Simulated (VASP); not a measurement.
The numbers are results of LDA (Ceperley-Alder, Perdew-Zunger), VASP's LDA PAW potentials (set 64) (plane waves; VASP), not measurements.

Input for VASP

File POSCAR:
```
Si
3.828510
  0.9999999969   0.0000000000   0.0000000000
  0.0000000000   0.9999999969   0.0000000000
  0.0000000000   0.0000000000   1.4071904669
Si
4
Cart
  0.0000000000   0.0000000000   0.0000000000
  0.4999999985   0.0000000000   0.3517976167
  0.4999999985   0.4999999985   0.7035952334
  0.0000000000   0.4999999985   1.0553928501
```

INCAR:
```
ALGO = Normal
EDIFF = 1E-6
ENCUT = 400
ISIF = 2
ISMEAR = 0
LASPH = T
LCHARG = F
LORBIT = 11
LREAL = F
LWAVE = T
NELM = 100
PREC = Accurate
SIGMA = 0.05
SYSTEM = Si
```

**KPOINTS**
```
Regular mesh
0
gamma
 6 6 4
0 0 0
```

**KPOINTS_OPT**
```
k-points along high-symmetry lines
15
Line-mode
Reciprocal
  0.000000   0.000000   0.000000 ! GAMMA
  0.500000   0.500000   0.000000 ! S

  0.000000   0.000000   0.000000 ! GAMMA
  0.000000   0.000000   0.500000 ! Z

  0.000000   0.000000   0.000000 ! GAMMA
  0.500000   0.000000   0.000000 ! X

  0.000000   0.000000   0.000000 ! GAMMA
  0.000000   0.500000   0.000000 ! Y

  0.000000   0.000000   0.000000 ! GAMMA
  0.500000   0.000000   0.500000 ! U

  0.000000   0.000000   0.000000 ! GAMMA
  0.000000   0.500000   0.500000 ! T

  0.500000   0.500000   0.000000 ! S
  0.500000   0.500000   0.500000 ! R

  0.000000   0.000000   0.500000 ! Z
  0.500000   0.500000   0.500000 ! R
```

POTCAR, in this order: Si (LDA.64 set). Program: vasp_std.

Output

### OUTCAR
```
 ion  position               nearest neighbor table
   1  0.000  0.000  0.000-   2 2.34   4 2.34   4 2.34   2 2.34
   2  0.500  0.000  0.250-   1 2.34   3 2.34   3 2.34   1 2.34
   3  0.500  0.500  0.500-   2 2.34   4 2.34   2 2.34   4 2.34
   4  0.000  0.500  0.750-   1 2.34   3 2.34   1 2.34   3 2.34
  LATTYP: Found a simple tetragonal cell.
 ALAT       =     3.8285099883
 C/A-ratio  =     1.4071904712
 Subroutine PRICEL returns following result:
  LATTYP: Found a body centered tetragonal cell.
 ALAT       =     3.8285099883
 C/A-ratio  =     1.4071904712
 Subroutine GETGRP returns: Found 16 space group operations
The static configuration has the point symmetry D_2d.
 The point group associated with its full space group is D_4h.
The dynamic configuration has the point symmetry D_2d.
 Subroutine INISYM returns: Found 16 space group operations
 Subroutine IBZKPT returns following result:
 Found     30 irreducible k-points:

 Following reciprocal coordinates:
            Coordinates               Weight
  0.000000  0.000000  0.000000      1.000000
  0.166667  0.000000  0.000000      4.000000
  0.333333  0.000000  0.000000      4.000000
  0.500000  0.000000  0.000000      2.000000
  0.166667  0.166667  0.000000      4.000000
  0.333333  0.166667  0.000000      8.000000
  0.500000  0.166667  0.000000      4.000000
  0.333333  0.333333  0.000000      4.000000
  0.500000  0.333333  0.000000      4.000000
  0.500000  0.500000  0.000000      1.000000
  0.000000  0.000000  0.250000      2.000000
  0.166667  0.000000  0.250000      8.000000
  0.333333  0.000000  0.250000      8.000000
  0.500000  0.000000  0.250000      4.000000
  0.166667  0.166667  0.250000      8.000000
  0.333333  0.166667  0.250000     16.000000
  0.500000  0.166667  0.250000      8.000000
  0.333333  0.333333  0.250000      8.000000
...
```

### OSZICAR
```
       N       E                     dE             d eps       ncg     rms          rms(c)
DAV:   1     0.234072529250E+02    0.23407E+02   -0.52176E+03   720   0.858E+02
DAV:   2    -0.223203781413E+02   -0.45728E+02   -0.42585E+02  1056   0.129E+02
DAV:   3    -0.243320113594E+02   -0.20116E+01   -0.19869E+01   912   0.261E+01
DAV:   4    -0.243644856671E+02   -0.32474E-01   -0.32413E-01   916   0.419E+00
DAV:   5    -0.243651729242E+02   -0.68726E-03   -0.68678E-03   884   0.538E-01    0.721E+00
DAV:   6    -0.239898696865E+02    0.37530E+00   -0.19235E-01   832   0.240E+00    0.435E+00
DAV:   7    -0.238204874997E+02    0.16938E+00   -0.36916E-01   812   0.334E+00    0.322E-01
DAV:   8    -0.238206579886E+02   -0.17049E-03   -0.22671E-02   844   0.102E+00    0.866E-02
DAV:   9    -0.238205648854E+02    0.93103E-04   -0.76569E-04   856   0.177E-01    0.794E-02
DAV:  10    -0.238205904738E+02   -0.25588E-04   -0.58107E-05   852   0.539E-02    0.722E-02
DAV:  11    -0.238205908477E+02   -0.37381E-06   -0.28477E-06   808   0.123E-02
   1 F= -.23820591E+02 E0= -.23820591E+02  d E =-.332626E-11
       N       E                     dE             ncg
       N       E                     dE             ncg
       N       E                     dE             ncg
       N       E                     dE             ncg
```

**OUTCAR**
```
------------------------ aborting loop because EDIFF is reached ----------------------------------------
  FORCE on cell =-STRESS in cart. coord.  units (eV):
  Direction    XX          YY          ZZ          XY          YZ          ZX
  --------------------------------------------------------------------------------------
  Total       -0.0867011     -0.0867011      0.0072142      0.0000000      0.0000000      0.0000000
  in kB       -1.7591101     -1.7591101      0.1463717      0.0000000      0.0000000      0.0000000
  external PRESSURE =      -1.1239495 kB  Pullay stress =       0.0000000 kB
  volume of cell :       78.97
      direct lattice vectors                 reciprocal lattice vectors
     3.828509988  0.000000000  0.000000000     0.261198222  0.000000000  0.000000000
     0.000000000  3.828509988  0.000000000     0.000000000  0.261198222  0.000000000
     0.000000000  0.000000000  5.387442774     0.000000000  0.000000000  0.185616821
 POSITION                                       TOTAL-FORCE (eV/Angst)
 -----------------------------------------------------------------------------------
      0.00000      0.00000      0.00000         0.000000      0.000000      0.000000
      1.91425      0.00000      1.34686        -0.000000     -0.000000     -0.000000
      1.91425      1.91425      2.69372         0.000000      0.000000      0.000000
      0.00000      1.91425      4.04058         0.000000     -0.000000      0.000000
 -----------------------------------------------------------------------------------
    total drift:                               -0.000000      0.000000      0.000000
  FREE ENERGIE OF THE ION-ELECTRON SYSTEM (eV)
  ---------------------------------------------------
  free  energy   TOTEN  =       -23.8205908477 eV

  energy  without entropy=      -23.8205908477  energy(sigma->0) =      -23.82059085

 total charge

# of ion       s       p       d       tot
------------------------------------------
    1        0.758   0.957   0.000   1.715
    2        0.758   0.957   0.000   1.715
    3        0.758   0.957   0.000   1.715
    4        0.758   0.957   0.000   1.715
--------------------------------------------------
tot          3.032   3.829   0.000   6.860
```
(Selected blocks of OUTCAR.)

The compound is Si in the diamond structure. This is a bulk cell without vacuum that stands for a (001) film at a nominal in-plane strain of 0 %. It is not quite unstrained: the stress shows that it is slightly stretched in the plane, and its c/a of 1.4072 lies below the √2 of cubic diamond.
